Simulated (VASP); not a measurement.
A 63-atom supercell of C (diamond) holds C vacancy in charge state +0. It is computed twice: as a closed shell without spin polarisation (0 μB), and spin-polarised with the total moment held at 2 μB. Each is a single point at atomic positions from a PBE relaxation. Calculation: HSE06 screened hybrid, VASP's PBE PAW potentials (set 64) (plane waves; VASP). Numerical set-up: PREC = Normal, LREAL = Auto, ISYM = 0, EDIFF = 1E-5, 400 eV cut-off, 1×1×1 Γ-centred mesh, Gaussian smearing of 0.050 eV, potentials C.

The supercell is sampled at Γ alone, which is coarse: total energies, pressure and levels can be off, energies of defects by several tenths of an eV.

Task: Which of these two states lies lower at this level, and by how much?

Result: The state with 2 μB lies lower, by 0.85 eV. This doesn't settle the true ground state: the neutral vacancy in diamond is a singlet in experiment, and that singlet needs several determinants, so a closed-shell run puts it too high.

The cell is a supercell with a defect, built from C (diamond). The cell's shape comes from a PBE relaxation.
